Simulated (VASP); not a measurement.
Crystal: HfSi2B4.

```
CELL_PARAMETERS angstrom
4.12211 0.00000 0.00000
0.00000 4.12211 0.00000
0.00000 0.00000 5.89966
ATOMIC_POSITIONS crystal
Hf 0.50000 0.50000 0.00000
Si 0.00000 0.00000 0.00000
Si 0.50000 0.50000 0.50000
B 0.00000 0.50000 0.25965
B 0.50000 0.00000 0.74035
B 0.00000 0.50000 0.74035
B 0.50000 0.00000 0.25965
```

The cell was built by a generator and needn't be a form met in nature.

- Program: VASP 6.6.1
- Task: relaxation of cell and atoms
- Functional: PBE
- Potentials or basis: VASP PAW PBE potentials, release 64 (Hf_pv, Si, B)
- Cutoff: 520 eV
- k mesh: 4 × 4 × 3
- Occupations: gaussian, width 0.15 eV
- Spin: no spin polarisation

At the start: pressure -21.0 GPa; volume 14.32 Å³/atom.

Question: Where does the relaxation end?

Answer: Over 13 steps the energy falls by 623.1 meV/atom and the volume is 10.89 Å³/atom (-23.9 %); space group P4/mmm (No. 123, to 0.05 Å).

The path:
```csv
step,energy change (eV),largest force (eV/Å),pressure (GPa),volume (Å³)
1,0.0000,0.6385,-20.98,100.25
2,-1.8211,2.2251,6.68,75.42
3,-1.8558,2.0126,1.96,77.70
4,-2.5653,1.7241,5.00,74.49
5,-3.1932,0.7727,18.10,68.80
6,-3.5644,0.0533,14.54,70.33
7,-3.6816,0.8772,12.32,71.64
8,-4.0749,0.7609,4.45,74.44
9,-4.2659,0.6069,-3.83,78.37
10,-4.3289,0.4487,-2.13,77.39
11,-4.3558,0.1946,0.72,76.01
12,-4.3567,0.2305,0.39,76.20
13,-4.3620,0.0334,-0.04,76.25
```

Final structure:
```xyz
7
Lattice="3.8561 0.0000 0.0000 0.0000 3.8561 0.0000 0.0000 0.0000 5.1278" Properties=species:S:1:pos:R:3 pbc="T T T"
Hf    1.9280    1.9280    5.1278
Si    0.0000    0.0000    5.1278
Si    1.9280    1.9280    2.5639
B     0.0000    1.9280    1.6934
B     1.9280    0.0000    3.4344
B     0.0000    1.9280    3.4344
B     1.9280    0.0000    1.6934
```

Caveat: the k mesh is coarse (spacing up to 0.38 Å⁻¹), so the values aren't converged; the volume moved by over 15 % at a fixed basis, so the end points are rough; the relaxation stopped at a loose force limit of 0.08 eV/Å, so its end isn't a converged minimum.

Cost: the PBE cell relaxation behind this (7 atoms in its input) needed 50 s of wall time on 4 MPI ranks of Intel Xeon Platinum 8488C (Sapphire Rapids). Command: `mpirun -np 4 vasp_std > vasp.out`. The host was shared with other jobs.
